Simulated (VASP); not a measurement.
All values below come from PBE GGA, VASP's PBE PAW potentials (set 64) (plane waves; VASP).

Input for VASP

**POSCAR**
```
MgTe(110) slab
1
    7.4946170151     0.0000000000     0.0000000000
    0.0000000000     7.9836049735     0.0000000000
    0.0000000000     0.0000000000    24.4142882727
Mg Te
8 8
Direct
  0.0327284394   0.8612892294   0.6162718193
  0.5327284394   0.6387107706   0.6162718193
  0.9823034878   0.4194109625   0.5529304489
  0.4823034878   0.0805890375   0.5529304489
  0.9823034878   0.9194109625   0.4470695511
  0.4823034878   0.5805890375   0.4470695511
  0.0327284394   0.3612892294   0.3837281807
  0.5327284394   0.1387107706   0.3837281807
  0.3738362094   0.9299503742   0.6494855023
  0.8738362094   0.5700496258   0.6494855023
  0.3631318635   0.4180524694   0.5443485784
  0.8631318635   0.0819475306   0.5443485784
  0.3631318635   0.9180524694   0.4556514216
  0.8631318635   0.5819475306   0.4556514216
  0.3738362094   0.4299503742   0.3505144977
  0.8738362094   0.0700496258   0.3505144977
```

KPOINTS:
```
Automatic mesh
0
Gamma
3 3 1
0 0 0
```

### INCAR
```
ALGO = Normal
DIPOL = 0.5 0.5 0.5
EDIFF = 1E-6
ENCUT = 400
GGA = PE
IDIPOL = 3
ISMEAR = 0
LASPH = .TRUE.
LCHARG = .FALSE.
LDIPOL = .TRUE.
LMAXMIX = 4
LORBIT = 11
LREAL = .FALSE.
LVHAR = .TRUE.
LWAVE = .FALSE.
NELM = 100
NELMIN = 4
PREC = Normal
SIGMA = 0.05
SYSTEM = MgTe(110) slab
```

POTCAR, in this order: Mg Te (PBE.64 set). Program: vasp_std. Read from the step before: WAVECAR.

What VASP printed:

### OUTCAR
```
 ion  position               nearest neighbor table
   1  0.033  0.861  0.616-  10 2.74   9 2.74  12 2.79
   2  0.533  0.639  0.616-   9 2.74  10 2.74  11 2.79
   3  0.982  0.419  0.553-  10 2.77  12 2.85  14 2.85  11 2.86
   4  0.482  0.081  0.553-   9 2.77  11 2.85  13 2.85  12 2.86
   5  0.982  0.919  0.447-  16 2.77  14 2.85  12 2.85  13 2.86
   6  0.482  0.581  0.447-  15 2.77  13 2.85  11 2.85  14 2.86
   7  0.033  0.361  0.384-  16 2.74  15 2.74  14 2.79
   8  0.533  0.139  0.384-  15 2.74  16 2.74  13 2.79
   9  0.374  0.930  0.649-   2 2.74   1 2.74   4 2.77
  10  0.874  0.570  0.649-   1 2.74   2 2.74   3 2.77
  11  0.363  0.418  0.544-   2 2.79   4 2.85   6 2.85   3 2.86
  12  0.863  0.082  0.544-   1 2.79   3 2.85   5 2.85   4 2.86
  13  0.363  0.918  0.456-   8 2.79   6 2.85   4 2.85   5 2.86
  14  0.863  0.582  0.456-   7 2.79   5 2.85   3 2.85   6 2.86
  15  0.374  0.430  0.351-   8 2.74   7 2.74   6 2.77
  16  0.874  0.070  0.351-   7 2.74   8 2.74   5 2.77
  LATTYP: Found a simple orthorhombic cell.
 ALAT       =     7.4946170151
 B/A-ratio  =     1.0652452230
 C/A-ratio  =     3.2575765010
 Subroutine PRICEL returns:
 Original cell was already a primitive cell.
 Subroutine GETGRP returns: Found  4 space group operations
The static configuration has the point symmetry C_1 .
 The point group associated with its full space group is C_2v.
The dynamic configuration has the point symmetry C_1 .
 Subroutine INISYM returns: Found  4 space group operations
 Subroutine IBZKPT returns following result:
 Found      4 irreducible k-points:

 Following reciprocal coordinates:
            Coordinates               Weight
  0.000000  0.000000  0.000000      1.000000
  0.333333  0.000000  0.000000      2.000000
  0.000000  0.333333  0.000000      2.000000
  0.333333  0.333333  0.000000      4.000000
   k-points           NKPTS =      4   k-points in BZ     NKDIM =      4   number of bands    NBANDS=     41
   number of dos      NEDOS =    301   number of ions     NIONS =     16
   total plane-waves  NPLWV = 192000
...
```

File OSZICAR:
```
       N       E                     dE             d eps       ncg     rms          rms(c)
DAV:   1    -0.491473863862E+02   -0.49147E+02   -0.12414E-05   337   0.112E-02    0.676E-03
DAV:   2    -0.491473859414E+02    0.44480E-06   -0.11995E-06   264   0.422E-03    0.226E-03
DAV:   3    -0.491473857440E+02    0.19745E-06   -0.67107E-07   245   0.277E-03    0.128E-03
DAV:   4    -0.491473857216E+02    0.22424E-07   -0.14109E-07   167   0.139E-03
   1 F= -.49147386E+02 E0= -.49147386E+02  d E =-.553128E-12
```

File OUTCAR:
```
------------------------ aborting loop because EDIFF is reached ----------------------------------------
  FORCE on cell =-STRESS in cart. coord.  units (eV):
  Direction    XX          YY          ZZ          XY          YZ          ZX
  --------------------------------------------------------------------------------------
  Total       -1.6923382     -1.0984048      0.1936928      0.0000000      0.0000000      0.0000000
  in kB       -1.8561163     -1.2047042      0.2124377      0.0000000      0.0000000      0.0000000
  external PRESSURE =      -0.9494610 kB  Pullay stress =       0.0000000 kB
  volume of cell :     1460.81
      direct lattice vectors                 reciprocal lattice vectors
     7.494617015  0.000000000  0.000000000     0.133429100  0.000000000  0.000000000
     0.000000000  7.983604974  0.000000000     0.000000000  0.125256698  0.000000000
     0.000000000  0.000000000 24.414288273     0.000000000  0.000000000  0.040959621
 POSITION                                       TOTAL-FORCE (eV/Angst)
 -----------------------------------------------------------------------------------
      0.24529      6.87619     15.04584         0.001967     -0.000074     -0.007184
      3.99260      5.09921     15.04584         0.001967      0.000074     -0.007184
      7.36199      3.34841     13.49940         0.005156     -0.010653     -0.004444
      3.61468      0.64339     13.49940         0.005156      0.010653     -0.004444
      7.36199      7.34021     10.91488         0.005156     -0.010653      0.004444
      3.61468      4.63519     10.91488         0.005156      0.010653      0.004444
      0.24529      2.88439      9.36845         0.001967     -0.000074      0.007184
      3.99260      1.10741      9.36845         0.001967      0.000074      0.007184
      2.80176      7.42436     15.85673        -0.011829      0.011640      0.017273
      6.54907      4.55105     15.85673        -0.011829     -0.011640      0.017273
      2.72153      3.33757     13.28988         0.004706      0.002337      0.019701
      6.46884      0.65424     13.28988         0.004706     -0.002337      0.019701
      2.72153      7.32937     11.12441         0.004706      0.002337     -0.019701
      6.46884      4.64604     11.12441         0.004706     -0.002337     -0.019701
      2.80176      3.43255      8.55756        -0.011829      0.011640     -0.017273
      6.54907      0.55925      8.55756        -0.011829     -0.011640     -0.017273
 -----------------------------------------------------------------------------------
    total drift:                               -0.000764      0.000000     -0.000001
  FREE ENERGIE OF THE ION-ELECTRON SYSTEM (eV)
  ---------------------------------------------------
  free  energy   TOTEN  =       -49.1473857216 eV

  energy  without entropy=      -49.1473857216  energy(sigma->0) =      -49.14738572

 total charge

# of ion       s       p       d       tot
------------------------------------------
    1        0.189   0.116   0.019   0.324
    2        0.189   0.116   0.019   0.324
    3        0.172   0.122   0.022   0.317
    4        0.172   0.122   0.022   0.317
    5        0.172   0.122   0.022   0.317
    6        0.172   0.122   0.022   0.317
    7        0.189   0.116   0.019   0.324
    8        0.189   0.116   0.019   0.324
    9        1.355   2.094   0.012   3.460
   10        1.355   2.094   0.012   3.460
   11        1.338   2.130   0.009   3.478
   12        1.338   2.130   0.009   3.478
   13        1.338   2.130   0.009   3.478
   14        1.338   2.130   0.009   3.478
   15        1.355   2.094   0.012   3.460
   16        1.355   2.094   0.012   3.460
--------------------------------------------------
tot         12.217  17.848   0.251  30.315
```
(Selected blocks of OUTCAR.)

The cell is a thin slab with vacuum, built from MgTe (wurtzite): (110) face.
